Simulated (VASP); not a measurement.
These are PBE GGA, VASP's PBE PAW potentials (set 64) (plane waves; VASP 6.6.1) values and carry that method's errors.

Input for VASP

**INCAR**
```
SYSTEM  =  Ga32As33
PREC  =  Normal; ENCUT  =  400; LREAL  =  Auto
LASPH  =  .TRUE.; ISYM  =  0; NELECT  =  262.0
EDIFF  =  1E-5; NELM  =  100; NELMIN  =  4
ALGO  =  Fast; LMAXMIX  =  4
ISMEAR  =  0; SIGMA  =  0.05
GGA  =  PE
IBRION  =  2; NSW  =  60; ISIF  =  2
EDIFFG  =  -0.03
LWAVE  =  .TRUE.; LCHARG  =  .FALSE.
```

KPOINTS:
```
K-points
0
G
 1 1 1
```

**POSCAR**
```
Ga32As33
1.0
 11.5222104212   0.0000000000   0.0000000000
  0.0000000000  11.5222104212   0.0000000000
  0.0000000000   0.0000000000  11.5222104212
Ga As
32 33
direct
  0.5000000000   0.0000000000   0.0000000000
  0.7500000000   0.2500000000   0.0000000000
  0.7500000000   0.0000000000   0.2500000000
  0.0000000000   0.0000000000   0.0000000000
  0.2500000000   0.2500000000   0.0000000000
  0.5000000000   0.5000000000   0.0000000000
  0.7500000000   0.7500000000   0.0000000000
  0.2500000000   0.0000000000   0.2500000000
  0.4978500000   0.2461890000   0.2537800000
  0.7500000000   0.5000000000   0.2500000000
  0.5000000000   0.0000000000   0.5000000000
  0.7500000000   0.2500000000   0.5000000000
  0.7500000000   0.0000000000   0.7500000000
  0.0000000000   0.5000000000   0.0000000000
  0.2500000000   0.7500000000   0.0000000000
  0.0000000000   0.2500000000   0.2500000000
  0.2472500000   0.5019850000   0.2510400000
  0.5000000000   0.7500000000   0.2500000000
  0.0000000000   0.0000000000   0.5000000000
  0.2535140000   0.2492940000   0.5004610000
  0.4995300000   0.4975620000   0.5034130000
  0.7500000000   0.7500000000   0.5000000000
  0.2500000000   0.0000000000   0.7500000000
  0.5000000000   0.2500000000   0.7500000000
  0.7500000000   0.5000000000   0.7500000000
  0.0000000000   0.7500000000   0.2500000000
  0.0000000000   0.5000000000   0.5000000000
  0.2500000000   0.7500000000   0.5000000000
  0.0000000000   0.2500000000   0.7500000000
  0.2500000000   0.5000000000   0.7500000000
  0.5000000000   0.7500000000   0.7500000000
  0.0000000000   0.7500000000   0.7500000000
  0.6250000000   0.1250000000   0.1250000000
  0.8750000000   0.3750000000   0.1250000000
  0.8750000000   0.1250000000   0.3750000000
  0.1250000000   0.1250000000   0.1250000000
  0.3740060000   0.3735440000   0.1251170000
  0.6250000000   0.6250000000   0.1250000000
  0.8750000000   0.8750000000   0.1250000000
  0.3712470000   0.1208580000   0.3719240000
  0.6254130000   0.3791350000   0.3785160000
  0.8750000000   0.6250000000   0.3750000000
  0.6250000000   0.1250000000   0.6250000000
  0.8750000000   0.3750000000   0.6250000000
  0.8750000000   0.1250000000   0.8750000000
  0.1250000000   0.6250000000   0.1250000000
  0.3750000000   0.8750000000   0.1250000000
  0.1260410000   0.3729240000   0.3765470000
  0.3759360000   0.6266890000   0.3753570000
  0.6250000000   0.8750000000   0.3750000000
  0.1250000000   0.1250000000   0.6250000000
  0.3760740000   0.3791450000   0.6264650000
  0.6250000000   0.6250000000   0.6250000000
  0.8750000000   0.8750000000   0.6250000000
  0.3750000000   0.1250000000   0.8750000000
  0.6250000000   0.3750000000   0.8750000000
  0.8750000000   0.6250000000   0.8750000000
  0.1250000000   0.8750000000   0.3750000000
  0.1250000000   0.6250000000   0.6250000000
  0.3750000000   0.8750000000   0.6250000000
  0.1250000000   0.3750000000   0.8750000000
  0.3750000000   0.6250000000   0.8750000000
  0.6250000000   0.8750000000   0.8750000000
  0.1250000000   0.8750000000   0.8750000000
  0.3760840000   0.3774530000   0.3753870000
```

POTCAR, in this order: Ga As (PBE.64 set). Program: vasp_gam.

Output of the run:

### OSZICAR
```
...
       N       E                     dE             d eps       ncg     rms          rms(c)
DAV:   1    -0.257902546464E+03   -0.12586E-01   -0.10063E-01   368   0.584E-01    0.107E-01
RMM:   2    -0.257903042056E+03   -0.49559E-03   -0.59784E-03   328   0.140E-01    0.346E-02
RMM:   3    -0.257903137176E+03   -0.95120E-04   -0.96456E-04   345   0.563E-02    0.223E-02
RMM:   4    -0.257903141810E+03   -0.46340E-05   -0.13359E-04   329   0.217E-02    0.910E-03
RMM:   5    -0.257903144223E+03   -0.24133E-05   -0.29551E-05   225   0.102E-02
  20 F= -.25790314E+03 E0= -.25790303E+03  d E =-.131806E-01
       N       E                     dE             d eps       ncg     rms          rms(c)
DAV:   1    -0.257923710029E+03   -0.20568E-01   -0.90621E-01   336   0.175E+00    0.321E-01
RMM:   2    -0.257928187142E+03   -0.44771E-02   -0.53996E-02   328   0.419E-01    0.105E-01
RMM:   3    -0.257929049475E+03   -0.86233E-03   -0.87115E-03   344   0.169E-01    0.685E-02
RMM:   4    -0.257929094999E+03   -0.45524E-04   -0.12186E-03   334   0.651E-02    0.281E-02
RMM:   5    -0.257929117864E+03   -0.22865E-04   -0.27460E-04   339   0.305E-02    0.101E-02
RMM:   6    -0.257929122265E+03   -0.44011E-05   -0.56084E-05   243   0.132E-02
  21 F= -.25792912E+03 E0= -.25792908E+03  d E =-.391587E-01
       N       E                     dE             d eps       ncg     rms          rms(c)
DAV:   1    -0.257897380800E+03    0.31737E-01   -0.36193E+00   332   0.350E+00    0.644E-01
RMM:   2    -0.257915252343E+03   -0.17872E-01   -0.21507E-01   328   0.836E-01    0.208E-01
RMM:   3    -0.257918680923E+03   -0.34286E-02   -0.34656E-02   343   0.336E-01    0.140E-01
RMM:   4    -0.257918849587E+03   -0.16866E-03   -0.47519E-03   331   0.130E-01    0.569E-02
RMM:   5    -0.257918951510E+03   -0.10192E-03   -0.11873E-03   344   0.621E-02    0.203E-02
RMM:   6    -0.257918969232E+03   -0.17722E-04   -0.23856E-04   345   0.266E-02    0.104E-02
RMM:   7    -0.257918973593E+03   -0.43605E-05   -0.44158E-05   236   0.121E-02
  22 F= -.25791897E+03 E0= -.25791897E+03  d E =-.290100E-01
       N       E                     dE             d eps       ncg     rms          rms(c)
DAV:   1    -0.257926620705E+03   -0.76515E-02   -0.13776E+00   336   0.216E+00    0.393E-01
RMM:   2    -0.257933352771E+03   -0.67321E-02   -0.81338E-02   328   0.514E-01    0.128E-01
RMM:   3    -0.257934636276E+03   -0.12835E-02   -0.13068E-02   345   0.206E-01    0.797E-02
RMM:   4    -0.257934690417E+03   -0.54140E-04   -0.17531E-03   329   0.795E-02    0.313E-02
RMM:   5    -0.257934729934E+03   -0.39517E-04   -0.44304E-04   347   0.375E-02    0.132E-02
RMM:   6    -0.257934735843E+03   -0.59094E-05   -0.79567E-05   259   0.157E-02
  23 F= -.25793474E+03 E0= -.25793471E+03  d E =-.447722E-01
       N       E                     dE             d eps       ncg     rms          rms(c)
DAV:   1    -0.257945639156E+03   -0.10909E-01   -0.16255E-01   336   0.754E-01    0.131E-01
RMM:   2    -0.257946373490E+03   -0.73433E-03   -0.94612E-03   328   0.176E-01    0.445E-02
RMM:   3    -0.257946534264E+03   -0.16077E-03   -0.17070E-03   348   0.728E-02    0.292E-02
RMM:   4    -0.257946540302E+03   -0.60381E-05   -0.21551E-04   333   0.276E-02    0.128E-02
RMM:   5    -0.257946544295E+03   -0.39933E-05   -0.51943E-05   255   0.134E-02
  24 F= -.25794654E+03 E0= -.25794652E+03  d E =-.118085E-01
       N       E                     dE             d eps       ncg     rms          rms(c)
DAV:   1    -0.257953651276E+03   -0.71110E-02   -0.11935E+00   328   0.204E+00    0.355E-01
RMM:   2    -0.257959131105E+03   -0.54798E-02   -0.70076E-02   328   0.480E-01    0.120E-01
RMM:   3    -0.257960346749E+03   -0.12156E-02   -0.12746E-02   349   0.199E-01    0.805E-02
RMM:   4    -0.257960392583E+03   -0.45834E-04   -0.16025E-03   333   0.753E-02    0.360E-02
RMM:   5    -0.257960422584E+03   -0.30001E-04   -0.39899E-04   335   0.369E-02    0.126E-02
RMM:   6    -0.257960429258E+03   -0.66734E-05   -0.94181E-05   283   0.167E-02
  25 F= -.25796043E+03 E0= -.25796041E+03  d E =-.256934E-01
       N       E                     dE             d eps       ncg     rms          rms(c)
DAV:   1    -0.257968129995E+03   -0.77074E-02   -0.25844E-01   352   0.938E-01    0.166E-01
RMM:   2    -0.257969318810E+03   -0.11888E-02   -0.14479E-02   328   0.218E-01    0.565E-02
RMM:   3    -0.257969571295E+03   -0.25248E-03   -0.25488E-03   347   0.907E-02    0.357E-02
RMM:   4    -0.257969577212E+03   -0.59172E-05   -0.32683E-04   330   0.349E-02    0.144E-02
RMM:   5    -0.257969584369E+03   -0.71567E-05   -0.81262E-05   281   0.166E-02
  26 F= -.25796958E+03 E0= -.25796957E+03  d E =-.915511E-02
       N       E                     dE             d eps       ncg     rms          rms(c)
DAV:   1    -0.257966266306E+03    0.33109E-02   -0.16841E+00   328   0.239E+00    0.424E-01
RMM:   2    -0.257973972072E+03   -0.77058E-02   -0.94028E-02   328   0.555E-01    0.145E-01
RMM:   3    -0.257975608523E+03   -0.16365E-02   -0.16521E-02   346   0.231E-01    0.919E-02
RMM:   4    -0.257975650155E+03   -0.41632E-04   -0.21417E-03   331   0.892E-02    0.373E-02
RMM:   5    -0.257975692593E+03   -0.42439E-04   -0.51106E-04   339   0.421E-02    0.149E-02
RMM:   6    -0.257975699690E+03   -0.70967E-05   -0.11674E-04   305   0.188E-02    0.742E-03
RMM:   7    -0.257975701963E+03   -0.22735E-05   -0.20031E-05   211   0.839E-03
  27 F= -.25797570E+03 E0= -.25797570E+03  d E =-.152727E-01
       N       E                     dE             d eps       ncg     rms          rms(c)
DAV:   1    -0.257976046893E+03   -0.34720E-03   -0.12262E-01   336   0.647E-01    0.115E-01
RMM:   2    -0.257976597006E+03   -0.55011E-03   -0.67859E-03   328   0.149E-01    0.389E-02
RMM:   3    -0.257976711955E+03   -0.11495E-03   -0.11808E-03   346   0.618E-02    0.243E-02
RMM:   4    -0.257976713366E+03   -0.14109E-05   -0.14994E-04   330   0.237E-02    0.984E-03
RMM:   5    -0.257976715963E+03   -0.25976E-05   -0.37181E-05   232   0.112E-02
  28 F= -.25797672E+03 E0= -.25797671E+03  d E =-.162867E-01
       N       E                     dE             d eps       ncg     rms          rms(c)
DAV:   1    -0.257979334199E+03   -0.26208E-02   -0.19353E-01   336   0.818E-01    0.138E-01
RMM:   2    -0.257980201128E+03   -0.86693E-03   -0.10997E-02   328   0.189E-01    0.465E-02
RMM:   3    -0.257980402771E+03   -0.20164E-03   -0.20271E-03   350   0.784E-02    0.315E-02
RMM:   4    -0.257980408021E+03   -0.52506E-05   -0.23398E-04   330   0.296E-02    0.128E-02
RMM:   5    -0.257980412705E+03   -0.46832E-05   -0.59915E-05   261   0.145E-02
  29 F= -.25798041E+03 E0= -.25798041E+03  d E =-.369674E-02
       N       E                     dE             d eps       ncg     rms          rms(c)
DAV:   1    -0.257980681750E+03   -0.27373E-03   -0.66768E-02   352   0.481E-01    0.812E-02
RMM:   2    -0.257980995974E+03   -0.31422E-03   -0.39213E-03   328   0.113E-01    0.278E-02
RMM:   3    -0.257981071516E+03   -0.75543E-04   -0.73889E-04   351   0.473E-02    0.195E-02
RMM:   4    -0.257981074143E+03   -0.26268E-05   -0.86778E-05   293   0.180E-02
  30 F= -.25798107E+03 E0= -.25798107E+03  d E =-.435818E-02
       N       E                     dE             d eps       ncg     rms          rms(c)
DAV:   1    -0.257982428694E+03   -0.13572E-02   -0.80988E-02   344   0.530E-01    0.933E-02
RMM:   2    -0.257982827456E+03   -0.39876E-03   -0.47830E-03   328   0.126E-01    0.311E-02
RMM:   3    -0.257982910713E+03   -0.83257E-04   -0.82257E-04   346   0.517E-02    0.203E-02
RMM:   4    -0.257982915354E+03   -0.46406E-05   -0.10891E-04   320   0.198E-02    0.842E-03
RMM:   5    -0.257982917491E+03   -0.21373E-05   -0.23993E-05   215   0.940E-03
  31 F= -.25798292E+03 E0= -.25798291E+03  d E =-.184335E-02
```

**OUTCAR**
```
------------------------ aborting loop because EDIFF is reached ----------------------------------------
  FORCE on cell =-STRESS in cart. coord.  units (eV):
  Direction    XX          YY          ZZ          XY          YZ          ZX
  --------------------------------------------------------------------------------------
  Total       29.1110311     41.5900924     29.0436098      0.0242932      0.0961789      0.0224704
  in kB       30.4902345     43.5605206     30.4196190      0.0254442      0.1007356      0.0235350
  external PRESSURE =      34.8234580 kB  Pullay stress =       0.0000000 kB
  volume of cell :     1529.70
      direct lattice vectors                 reciprocal lattice vectors
    11.522210421  0.000000000  0.000000000     0.086788903  0.000000000  0.000000000
     0.000000000 11.522210421  0.000000000     0.000000000  0.086788903  0.000000000
     0.000000000  0.000000000 11.522210421     0.000000000  0.000000000  0.086788903
  FREE ENERGIE OF THE ION-ELECTRON SYSTEM (eV)
  ---------------------------------------------------
  free  energy   TOTEN  =      -257.9829174909 eV

  energy  without entropy=     -257.9829075276  energy(sigma->0) =     -257.98291251

 reached required accuracy - stopping structural energy minimisation
```
(Selected blocks of OUTCAR.)

**CONTCAR**
```
Ga32As33
   1.00000000000000
    11.5222104212000005    0.0000000000000000    0.0000000000000000
     0.0000000000000000   11.5222104212000005    0.0000000000000000
     0.0000000000000000    0.0000000000000000   11.5222104212000005
  Ga              As
    32    33
Direct
     0.4989527269874325    0.0013675615120342    0.9952207582327169
     0.7529051854144868    0.2492873426330120    0.9976766695718721
     0.7552930402388282    0.0015217752325612    0.2510764442194121
     0.0002287184417525    0.9981571981148735    0.0004166954336057
     0.2470418461973165    0.2498199539296811    0.0033116222368627
     0.5030128132345043    0.5001829044509608    0.0030990204723588
     0.7498558066535400    0.7518626680005354    0.0004458325297881
     0.2459397613663704    0.9888322435013810    0.2465793667211411
     0.5019546093272712    0.2293280398266895    0.2473738326691127
     0.7462101004769507    0.4999951654996810    0.2477188702225520
     0.5038480715005851    0.9890928299660366    0.5038100205212183
     0.7463819546869662    0.2500234638482258    0.5028846280902216
     0.7500345257561267    0.9980799412626499    0.7505277797231064
     0.9972832270274279    0.5006516210804585    0.9978096132976129
     0.2510022186093213    0.7485374003053443    0.9953102110317494
     0.0035137767880759    0.2501348029229135    0.2476441418556029
     0.2481378394168470    0.5206151608166780    0.2478794481887710
     0.5038102131361741    0.7611562953019504    0.2468103210174558
     0.9944899883828116    0.0016348427048442    0.4994405627760988
     0.2477657954016252    0.2296066524938152    0.5020709199329144
     0.5016905148961973    0.5206820553411143    0.5026616631594961
     0.7552209206396404    0.7482239961847318    0.4994642988861248
     0.2508681014038533    0.0015746726624277    0.7550571565106037
     0.5029757611714473    0.2497401751655444    0.7469615053373718
     0.7527526792200133    0.5007032539636788    0.7527487771683000
     0.9947296866170148    0.7483748662588154    0.2509373058749306
     0.0035236059958498    0.4997507937822456    0.5027049119556483
     0.2457588307776843    0.7612218176503075    0.5040959049915092
     0.9973951242554168    0.2493071645972929    0.7525330440306834
     0.2471153235118113    0.5001823586241670    0.7468368009912870
     0.4989504418940393    0.7485980687914112    0.7550000881207415
     0.0000486942162109    0.7519254864725180    0.7506990384107429
     0.6305976304692502    0.1190583033835558    0.1196670738975550
     0.8749481420111243    0.3750103066755029    0.1254609595753650
     0.8748899938255695    0.1328381611153442    0.3751253490042251
     0.1252303550137059    0.1218357138390538    0.1256320462149962
     0.3749716755800657    0.3750818935504216    0.1308702344675826
     0.6245117126475468    0.6283180568157508    0.1256917760162641
     0.8750301934975687    0.8750205267212929    0.1250758598928927
     0.3749889561513478    0.1023608056016985    0.3749364825167593
     0.6183474677188091    0.3748395446152614    0.3751402858804329
     0.8749769017865139    0.6172095497963949    0.3751963420332470
     0.6248962768813306    0.1217331942957631    0.6249677380560226
     0.8749437502168355    0.3750407875816583    0.6249291695672290
     0.8752682827728770    0.1220504294127602    0.8752231654508572
     0.1196794722475333    0.6307014871001740    0.1199391649624882
     0.3749881402631038    0.8749749670892979    0.1175282014156701
     0.1312023388250491    0.3751359159798188    0.3748416627471928
     0.3747627355959641    0.6478081311960592    0.3755306925824459
     0.6333515060900728    0.8750139913225597    0.3753886108444691
     0.1196230422980764    0.1193283691266601    0.6302809126750161
     0.3748448664398080    0.3746918668739124    0.6191648748675983
     0.6302504192696204    0.6305483436267747    0.6305869736963701
     0.8749187231994450    0.8748743834863009    0.6255011655357430
     0.3749983043495454    0.1324706044894541    0.8751930409305254
     0.6252492615791588    0.3748920837034291    0.8750968972119912
     0.8749120136359895    0.6278832065787867    0.8754172339997182
     0.1165271294472694    0.8750322426733260    0.3753214529710173
     0.1249765816291794    0.6281249152197553    0.6249369584664416
     0.3749317534326164    0.8751032060964021    0.6329243500783106
     0.1248741861758546    0.3750477861726193    0.8751171352787540
     0.3749055249495153    0.6175468561811951    0.8750915381895099
     0.6248731196000256    0.8749029867613680    0.8751917875959717
     0.1251535011950032    0.8751469868832321    0.8752673413820229
     0.3756291375610423    0.3749798231358354    0.3749632678137188
```

The cell is charged, with a uniform compensating background. The supercell is sampled at Γ alone, which is coarse: total energies, pressure and levels can be off, energies of defects by several tenths of an eV.

The cell is a supercell with a defect, built from GaAs (zinc blende): As_i, charge -1. The added As starts and stays near the tetrahedral site among four Ga atoms. This run tries no other site, and a split interstitial, in which two As atoms share one lattice site, may lie lower. The run is not spin-polarised, so no state with unpaired spins was tried.
